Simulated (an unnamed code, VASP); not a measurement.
# W (W wire along [111], 3 atoms a period) in two plane-wave programs

One calculation is typed for both programs; each brings its own data sets. How far apart do they land? Of the first pair: The structure shown is the start of the unnamed-code relaxation below; VASP solves that cell, so the two are compared at the walk's first step.

Method: plane waves, with VASP 6.6.1 beside it; PBE, in the unnamed code.

## (1) Set-up

The cell holds 3 atoms: 3 W. Cell: a = 9.042 Å, b = 9.388 Å, c = 2.745 Å, α = 90.0°, β = 90.0°, γ = 90.0°. Vacuum lies along a and b. The structure's axis is c.

## (2) the unnamed code: relaxation, PBE

The unnamed code runs on its default PAW (the set named soft_2) files.

The two programs are compared at the cell with which this relaxation starts, whose forces are those of its first step.

File input.yaml:

```yaml
crystal:
  lattice:
    - [9.042, 0.0, 0.0]
    - [0.0, 9.388, 0.0]
    - [0.0, 0.0, 2.74530053]
  atoms:
    - { symbol: W, position: [0.376023004, 0.362164465, 0.0] }
    - { symbol: W, position: [0.376023004, 0.637866869, 0.333333333] }
    - { symbol: W, position: [0.62392485, 0.500015667, 0.666666667] }
kpoints:
  mp_grid: { grid: [1, 1, 30] }
scf:
  occupations: { method: fermi_dirac, width: 0.05 }
hamiltonian:
  xc: pbe
relax:
  cell: { fix: [a, b, alpha, beta, gamma] }
  max_steps: 60
```

Started as:

```bash
$ dft run input.yaml --threads 8 --pin off --max-ram 16384MiB --backend cpu --events-out ev --progress --plain --runs-dir out
```

Numbers of over 12 decimals in the logs are rounded to 6 here.

The log of the run:

```text
Engine: dft, aarch64-unknown-linux-gnu
Pseudopotentials: kind: paw
Pseudopotential: W, paw, valence charge 14, recommended cutoff 420 eV (normal), W.paw
Functional definition: PBE
  parameter kappa = 0.804
  parameter beta = 0.066725
  exchange = pbe_x(kappa = kappa, mu = beta*pi^2/3)
  correlation = pbe_c(beta = beta)
Crystal: 3 atoms, lattice volume = 233.038 Å³
Basis set: ecut = 420 eV, 4585 PW (Γ), exchange–correlation on 128×128×40 points (8 copies of the dense FFT grid, shifted against one another)
Bands: 26, of which v1, the nominal top of the filled ones, is band 21 counted from 1 (20 counted from 0)
Symmetry: 2 space group operations
Space group: P2 (ITA 3), of the structure as read, at distance tolerance 6.2e-5 Å
k-points: 16 of 30
Non-local potential: W, projectors of the file, l = 0: 3, l = 1: 2, l = 2: 2, l = 3: 1
PAW form: soft (Blöchl's): semilocal exchange-correlation on the pseudo side does not see the compensation charge
PAW one-centre angular grid: W, 590 points (default); XC on 64 Gauss nodes
Initial density: superposition of atomic densities (neutral atoms: chi_scale 0, normalization atom), corrected by the library's trained network
Initial wavefunctions: pseudopotential atomic-orbital guess
Functional: x = pbe(κ = 0.804, μ = 0.219515), c = pbe(β = 0.066725)
SCF iter   1: F=—  HF=-31144.190059 eV  |F-HF|=—  |Δ(HF+E_count)|=         —  Δρ=4.30e-3  dr2=4.18e-2  ethr=1.77e-3  ⟨swp⟩=6.5  Hψ=1864  notcnv=0
preconditioner: auto → LDOS  [metal: Δε(μ)=0.036 eV  Ē_g=2.955 eV  σ=0.050 eV  W_gap=0.18  n_scr=26 (ndim 8)  ℏωp=10.3 eV  f_vac=0.549  D(μ)=6.94/eV (n_scr^D=38)  β→1.0]
SCF iter   2: F=—  HF=-31144.195363 eV  |F-HF|=—  |Δ(HF+E_count)|=   5.30e-3  Δρ=1.25e-3  dr2=2.77e-3  ethr=9.95e-5  ⟨swp⟩=2.9  Hψ=894  notcnv=0
SCF iter   3: F=—  HF=-31144.195597 eV  |F-HF|=—  |Δ(HF+E_count)|=   2.34e-4  Δρ=4.54e-4  dr2=1.21e-3  ethr=6.60e-6  ⟨swp⟩=2.2  Hψ=788  notcnv=0
SCF iter   4: F=—  HF=-31144.195494 eV  |F-HF|=—  |Δ(HF+E_count)|=   1.03e-4  Δρ=2.22e-4  dr2=1.91e-4  ethr=2.87e-6  ⟨swp⟩=2.2  Hψ=562  notcnv=0
SCF iter   5: F=—  HF=-31144.195460 eV  |F-HF|=—  |Δ(HF+E_count)|=   3.34e-5  Δρ=5.58e-5  dr2=2.21e-5  ethr=4.54e-7  ⟨swp⟩=2.1  Hψ=577  notcnv=0
SCF iter   6: F=—  HF=-31144.195526 eV  |F-HF|=—  |Δ(HF+E_count)|=   6.61e-5  Δρ=1.41e-5  dr2=2.09e-6  ethr=5.25e-8  ⟨swp⟩=2.2  Hψ=639  notcnv=0
SCF iter   7: F=—  HF=-31144.195526 eV  |F-HF|=—  |Δ(HF+E_count)|=   9.06e-8  Δρ=6.68e-6  dr2=1.80e-7  ethr=4.98e-9  ⟨swp⟩=2.0  Hψ=572  notcnv=0
SCF iter   8: F=-31144.195527 eV  HF=-31144.195527 eV  |F-HF|=5.39e-9  |Δ(HF+E_count)|=   8.80e-8  Δρ=2.11e-6  dr2=2.69e-8  ethr=2.38e-10  ⟨swp⟩=5.2  Hψ=1610  notcnv=0
SCF 1 converged in 8 iterations: F = -31144.195527 eV  dr2 = 2.69e-8
  greatest PAW one-centre occupation: 1.000 electrons in one spin orbital (limit 2), on the W atom at site 2 (counted from 0), in its partial waves of l = 0
relax step   1: F+E_penalty+E_count = -31144.19552653 eV  Δ(F+E_penalty+E_count) = +0.000e0 eV  max|allowed force component| = 4.303e0 eV/Å  Δτ_max = 0.0000 Å  P = -7.464 GPa  Ω = 233.038 Å³  fix = [a, b, alpha, beta, gamma]  reactions: a -6.474, b -6.541 GPa; alpha +0.056 GPa/rad  (8 SCF iters, dr2 threshold 1.00e-7 eV, accepted)
[...]
relax step   4: F+E_penalty+E_count = -31145.73685528 eV  Δ(F+E_penalty+E_count) = -1.719e-2 eV  max|allowed force component| = 5.782e-2 eV/Å  Δτ_max = 0.0175 Å  P = -0.011 GPa  Ω = 222.117 Å³  energy of the carried Pulay correction = +7.665e-4 eV  fix = [a, b, alpha, beta, gamma]  reactions: a +0.042, b +0.010 GPa; alpha -0.002 GPa/rad  (7 SCF iters, dr2 threshold 3.00e-7 eV, accepted)
[...]
relax step   5: F+E_penalty+E_count = -31145.73700571 eV  Δ(F+E_penalty+E_count) = -1.504e-4 eV  max|allowed force component| = 1.004e-2 eV/Å  Δτ_max = 0.0020 Å  P = +0.080 GPa  Ω = 222.048 Å³  energy of the carried Pulay correction = +7.716e-4 eV  fix = [a, b, alpha, beta, gamma]  reactions: a +0.123, b +0.104 GPa; alpha -0.010 GPa/rad  (5 SCF iters, dr2 threshold 2.09e-7 eV, accepted)
[...]
relax step   6: F+E_penalty+E_count = -31145.73701083 eV  Δ(F+E_penalty+E_count) = -5.123e-6 eV  max|allowed force component| = 5.364e-3 eV/Å  Δτ_max = 0.0005 Å  P = +0.074 GPa  Ω = 222.069 Å³  energy of the carried Pulay correction = +7.701e-4 eV  fix = [a, b, alpha, beta, gamma]  reactions: a +0.116, b +0.104 GPa; alpha -0.013 GPa/rad  (5 SCF iters, dr2 threshold 6.30e-9 eV, accepted)
[...]
relax step   7: F+E_penalty+E_count = -31145.73622180 eV  Δ(F+E_penalty+E_count) = +7.890e-4 eV  max|allowed force component| = 5.524e-3 eV/Å  Δτ_max = 0.0000 Å  P = +0.075 GPa  Ω = 222.069 Å³  fix = [a, b, alpha, beta, gamma]  reactions: a +0.118, b +0.106 GPa; alpha -0.013 GPa/rad  stress off target by 8.75e-4 GPa on what of the cell is left free  SCF on the basis re-selected at this cell (its energy is not comparable with the rows above)  (6 SCF iters)
basis re-selected at this cell: Δ(F+E_penalty+E_count) = +7.890e-4 eV, ΔP = +0.001 GPa vs the last step (what re-selecting the basis moved, of the pressure what is left beyond the Pulay correction that the steps carried, after the strain that the cell walked since its last selection, with what the two solves' SCF thresholds leave and, on support functions, any second-order correction that the steps lacked; it is no measure of the basis error at this ecutwfc). The dense FFT grid was sized anew with the basis: this SCF ran on 64×64×18 points, the steps before it on 64×64×20, so part of this shift can come from that change (see relax.cell in the input reference). [rest of the remark cut]
SCF converged after 6 iterations
Free energy (F): -31145.736222 eV
Harris-Foulkes:  -31145.736222 eV  (|F-HF|=3.64e-12)
Internal energy: -31145.698176 eV  (E = F + TS)
E sigma→0 (E₀):  -31145.717199 eV
Entropy (-TS):   -0.038046 eV (-12.682 meV/atom)
Fermi energy:    1.633962 eV
--- Per-component energies (eV) ---
  E_band       = -1106.518537
  E_kinetic    = 1341.087272
  E_local      = -11725.550980  (includes V_loc(G=0)·N_el)
  E_nonlocal   = 12.641548
  E_hartree    = 5172.894685
  E_xc         = -791.660293
  E_vxc        = -704.222748  (∫ρ·V_xc dr)
  E_paw        = -25689.265231  (= ΣΔE_a)
  E_vpaw       = -376.262478  (= ΣTr[D̂ρ^β])
  E_aug_tail   = -0.000179  (compensation charges beyond the density's cutoff)
  E_ewald      = 534.155001
  E_smearing   = -0.038046  (= −TS)
  E_closure    = -0.000000  (closes the sum)
  Σ components = -31145.736222   (vs F -31145.736222, Δ=0.00e0)
--- Forces (eV/Å), atoms counted from 1 ---
  atom   1  W     -0.00276098     0.00091002     0.00247813
  atom   2  W     -0.00276098    -0.00091002    -0.00247813
  atom   3  W      0.00552557     0.00000000     0.00000000
  max |Σ_I F_I| component: 3.61e-6 eV/Å
--- Stress (GPa, compression-positive) ---
        0.118339       0.000000       0.000000
        0.000000       0.106161       0.013490
        0.000000       0.013490       0.000875
  P = ⅓ Tr σ = 0.0751 GPa (0.751 kbar)
--- Relaxed structure (6 steps of the walk, 6 accepted, 1 SCFs on fresh bases) ---
  F+E_penalty+E_count = -31145.73622180 eV   max|allowed force component| = 5.524e-3 eV/Å   (the final SCF, on the basis selected at the relaxed cell)
  cell:  # Å, volume = 222.0687 Å³
    - [9.042, 0, 0]
    - [0, 9.388, 0]
    - [0, 0, 2.616073]
  atoms:
    - { symbol: W, position: [0.384466, 0.376474, 0.00285507] }
    - { symbol: W, position: [0.384466, 0.623557, 0.330478] }
    - { symbol: W, position: [0.607039, 0.500016, 0.666667] }
```

Run time: 6.5 s. Hardware: 8 threads of Arm Neoverse V2, shared host; peak memory 0.62 GiB.

## (3) VASP: single point, PBE, start cell, pair 1

The same cell, functional, mesh and smearing now go to VASP, with its own data sets.

Lines of VASP's logs that name or quote its potential files are left out.

File INCAR:

```
SYSTEM = W
PREC = Accurate
ENCUT = 520
EDIFF = 1E-06
NELM = 120
ISMEAR = -1
SIGMA = 0.05
LREAL = .FALSE.
ALGO = Normal
GGA = PE
NBANDS = 15
LASPH = .TRUE.
LORBIT = 11
LWAVE = .FALSE.
LCHARG = .FALSE.
ISIF = 2
GGA_COMPAT = .FALSE.
```

File POSCAR:

```
W
1.0
    9.0420000000      0.0000000000      0.0000000000
    0.0000000000      9.3880000000      0.0000000000
    0.0000000000      0.0000000000      2.7453010000
W
3
Direct
    0.3760230038      0.3621644653      0.0000000000
    0.3760230038      0.6378668513      0.3333332119
    0.6239247954      0.5000156583      0.6666664238
```

File KPOINTS:

```
Automatic mesh
0
Gamma
1 1 30
0 0 0
```

PAW data sets: W (PBE family, release 64).

Started as:

```bash
$ mpirun -np 1 vasp_std
```

The log of the run:

```text
[banner, memory and clock lines left out]
running    1 mpi-ranks, on    1 nodes
 distrk:  each k-point on    1 cores,    1 groups
 distr:  one band on    1 cores,    1 groups

 POSCAR found type information on POSCAR W
 POSCAR found :  1 types and       3 ions
 LDA part: xc-table for (Slater+PW92), standard interpolation
 POSCAR, INCAR and KPOINTS ok, starting setup
 FFT: planning ... GRIDC
 FFT: planning ... GRID_SOFT
 FFT: planning ... GRID
 WAVECAR not read
 entering main loop
       N       E                     dE             d eps       ncg     rms          rms(c)
DAV:   1     0.650542659355E+02    0.65054E+02   -0.54989E+03   480   0.855E+02
DAV:   2    -0.192998595707E+02   -0.84354E+02   -0.76799E+02   788   0.140E+02
DAV:   3    -0.309886263781E+02   -0.11689E+02   -0.11226E+02   684   0.561E+01
DAV:   4    -0.315130399103E+02   -0.52441E+00   -0.51679E+00   836   0.113E+01
DAV:   5    -0.315233909587E+02   -0.10351E-01   -0.10328E-01   684   0.152E+00    0.199E+01
DAV:   6    -0.290853147472E+02    0.24381E+01   -0.48683E+00   536   0.105E+01    0.901E+00
DAV:   7    -0.286402223608E+02    0.44509E+00   -0.23624E+00   802   0.822E+00    0.109E+00
DAV:   8    -0.286744637459E+02   -0.34241E-01   -0.39635E-01   848   0.300E+00    0.146E+00
DAV:   9    -0.286306231886E+02    0.43841E-01   -0.19760E-01   888   0.210E+00    0.416E-01
DAV:  10    -0.286276357427E+02    0.29874E-02   -0.16410E-02   599   0.637E-01    0.183E-01
DAV:  11    -0.286277627472E+02   -0.12700E-03   -0.20843E-03   711   0.232E-01    0.702E-02
DAV:  12    -0.286282894538E+02   -0.52671E-03   -0.50621E-04   581   0.142E-01    0.273E-02
DAV:  13    -0.286285955071E+02   -0.30605E-03   -0.17479E-04   727   0.751E-02    0.165E-02
DAV:  14    -0.286287885073E+02   -0.19300E-03   -0.56343E-05   617   0.494E-02    0.802E-03
DAV:  15    -0.286288525545E+02   -0.64047E-04   -0.24119E-05   550   0.357E-02    0.334E-03
DAV:  16    -0.286288505407E+02    0.20138E-05   -0.35598E-06   640   0.129E-02    0.173E-03
DAV:  17    -0.286288508272E+02   -0.28650E-06   -0.46060E-07   415   0.464E-03
   1 F= -.28628851E+02 E0= -.28600596E+02  d E =-.565095E-01
```

(Part 1 of 2 ends here.)

[Lines on the potential files, build, host, timing and source positions are cut from VASP's logs without a mark.]

[Logs are printed without paths, hosts, clocks, repeated set-up lines and the standing remarks that a program may print on its own settings, such as how far it seeks lower states.]

[Hosts, paths, dates, database ids (printed as entryN), source tags and the programs' standing remarks are cut or masked in the printed files.]

[VASP runs that did not converge can be left out without a line of their own.]
